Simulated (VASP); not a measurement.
Output of a VASP run:

**OSZICAR**
```
       N       E                     dE             d eps       ncg     rms          rms(c)
DAV:   1     0.738783294521E+02    0.73878E+02   -0.10478E+04   864   0.113E+03
DAV:   2    -0.136751884238E+03   -0.21063E+03   -0.20653E+03  1030   0.314E+02
DAV:   3    -0.156376357337E+03   -0.19624E+02   -0.19465E+02  1104   0.103E+02
DAV:   4    -0.156938767158E+03   -0.56241E+00   -0.56180E+00  1122   0.220E+01
DAV:   5    -0.156953489348E+03   -0.14722E-01   -0.14721E-01  1112   0.306E+00    0.269E+00
DAV:   6    -0.153877065852E+03    0.30764E+01   -0.26157E+00  1072   0.278E+01    0.250E+00
DAV:   7    -0.151375687242E+03    0.25014E+01   -0.42877E-01   864   0.820E+00    0.154E+00
DAV:   8    -0.151010339521E+03    0.36535E+00   -0.27870E-01   876   0.556E+00    0.285E-01
DAV:   9    -0.150920345158E+03    0.89994E-01   -0.47229E-01   864   0.682E+00    0.373E-01
DAV:  10    -0.150978291898E+03   -0.57947E-01   -0.36570E-02   864   0.196E+00    0.248E-01
DAV:  11    -0.151078027406E+03   -0.99736E-01   -0.43335E-02   864   0.192E+00    0.120E-01
DAV:  12    -0.151096725611E+03   -0.18698E-01   -0.14960E-02   982   0.114E+00    0.924E-02
DAV:  13    -0.151095853106E+03    0.87250E-03   -0.92076E-04   912   0.244E-01    0.101E-01
DAV:  14    -0.151092323299E+03    0.35298E-02   -0.82387E-03   864   0.924E-01    0.112E-01
DAV:  15    -0.151095718437E+03   -0.33951E-02   -0.23758E-03   864   0.462E-01    0.916E-02
DAV:  16    -0.151096789190E+03   -0.10708E-02   -0.15596E-03   864   0.382E-01    0.974E-02
DAV:  17    -0.151096689162E+03    0.10003E-03   -0.25480E-04   878   0.157E-01    0.968E-02
DAV:  18    -0.151096768103E+03   -0.78941E-04   -0.13220E-05   928   0.400E-02    0.102E-01
DAV:  19    -0.151096665403E+03    0.10270E-03   -0.41728E-04   864   0.232E-01    0.594E-02
DAV:  20    -0.151097043679E+03   -0.37828E-03   -0.22413E-04   864   0.162E-01    0.568E-02
DAV:  21    -0.151097078976E+03   -0.35297E-04   -0.15376E-05   892   0.392E-02    0.539E-02
DAV:  22    -0.151097069794E+03    0.91828E-05   -0.54532E-05   928   0.705E-02    0.633E-03
DAV:  23    -0.151097075248E+03   -0.54544E-05   -0.78738E-06   864   0.230E-02    0.547E-03
DAV:  24    -0.151097077036E+03   -0.17878E-05   -0.35637E-06   896   0.194E-02    0.769E-03
DAV:  25    -0.151097076934E+03    0.10164E-06   -0.25973E-07   970   0.463E-03    0.651E-03
DAV:  26    -0.151097075318E+03    0.16164E-05   -0.34908E-07   694   0.485E-03    0.195E-03
DAV:  27    -0.151097075307E+03    0.10268E-07   -0.91569E-07   864   0.962E-03
   1 F= -.15109708E+03 E0= -.15109708E+03  d E =0.000000E+00
       N       E                     dE             ncg
       N       E                     dE             ncg
       N       E                     dE             ncg
```

**OUTCAR**
```
------------------------ aborting loop because EDIFF is reached ----------------------------------------
  FORCE on cell =-STRESS in cart. coord.  units (eV):
  Direction    XX          YY          ZZ          XY          YZ          ZX
  --------------------------------------------------------------------------------------
  Total        0.0192940      0.0192940      0.0508928      0.0000000      0.0000000      0.0000000
  in kB        0.2366570      0.2366570      0.6242437      0.0000000      0.0000000      0.0000000
  external PRESSURE =       0.3658525 kB  Pullay stress =       0.0000000 kB
  volume of cell :      130.62
      direct lattice vectors                 reciprocal lattice vectors
     4.598847331  0.000000000  0.000000000     0.217445792  0.125542377  0.000000000
    -2.299423666  3.982718911  0.000000000     0.000000000  0.251084754  0.000000000
     0.000000000  0.000000000  7.131554467     0.000000000  0.000000000  0.140221884
 POSITION                                       TOTAL-FORCE (eV/Angst)
 -----------------------------------------------------------------------------------
      0.00000      0.00000      0.00000        -0.000000      0.000000      0.000000
     -0.00000      2.65515      1.86783         0.000000     -0.000000     -0.017267
      2.29943      1.32757      5.26373        -0.000000      0.000000      0.017267
 -----------------------------------------------------------------------------------
    total drift:                               -0.000000     -0.000000      0.000000
  FREE ENERGIE OF THE ION-ELECTRON SYSTEM (eV)
  ---------------------------------------------------
  free  energy   TOTEN  =      -151.0970753074 eV

  energy  without entropy=     -151.0970753074  energy(sigma->0) =     -151.09707531

 total charge

# of ion       s       p       d       tot
------------------------------------------
    1        1.543   0.468   9.829  11.840
    2        1.514   2.785   0.010   4.309
    3        1.514   2.785   0.010   4.309
--------------------------------------------------
tot          4.571   6.038   9.849  20.458
```
(Selected blocks of OUTCAR.)

### POSCAR
```
PbI2
1
    4.5988473314     0.0000000000     0.0000000000
   -2.2994236657     3.9827189111     0.0000000000
    0.0000000000     0.0000000000     7.1315544671
Pb I
1 2
Direct
  0.0000000000   0.0000000000   0.0000000000
  0.3333330000   0.6666670000   0.2619099593
  0.6666670000   0.3333330000   0.7380900407
```

Q: Reconstruct the remaining input files.

A: Several could match; the one computed here: the input of the run itself, SCAN meta-GGA, plane waves, VASP's PBE PAW potentials (set 64).

### KPOINTS_OPT
```
k-points along high-symmetry lines
6
Line-mode
Reciprocal
  0.000000   0.000000   0.000000 ! GAMMA
  0.500000   0.000000   0.000000 ! M

  0.500000   0.000000   0.000000 ! M
  0.333333   0.333333   0.000000 ! K

  0.333333   0.333333   0.000000 ! K
  0.000000   0.000000   0.000000 ! GAMMA

  0.000000   0.000000   0.000000 ! GAMMA
  0.000000   0.000000   0.500000 ! A

  0.000000   0.000000   0.500000 ! A
  0.500000   0.000000   0.500000 ! L

  0.500000   0.000000   0.500000 ! L
  0.333333   0.333333   0.500000 ! H

  0.333333   0.333333   0.500000 ! H
  0.000000   0.000000   0.500000 ! A

  0.500000   0.000000   0.500000 ! L
  0.500000   0.000000   0.000000 ! M

  0.333333   0.333333   0.500000 ! H
  0.333333   0.333333   0.000000 ! K
```

### INCAR
```
SYSTEM = PbI2
PREC = Accurate; ENCUT = 400; LREAL = .False.
LASPH = .True.
EDIFF = 1E-7; NELM = 100; ALGO = Normal
LMAXMIX = 4; LMIXTAU = .True.
ISMEAR = -5
METAGGA = SCAN
ISIF = 2
LWAVE = .False.; LCHARG = .False.; LORBIT = 11
NEDOS = 601
LEFG = .True.
```

KPOINTS:
```
Automatic mesh
0
Gamma
6 6 4
0 0 0
```

POTCAR, in this order: Pb_d I (PBE.64 set). Program: vasp_std.

The structure comes from a measured PbI2 entry (P-3m1) of the Crystallography Open Database, whose conditions weren't checked. It was relaxed first.
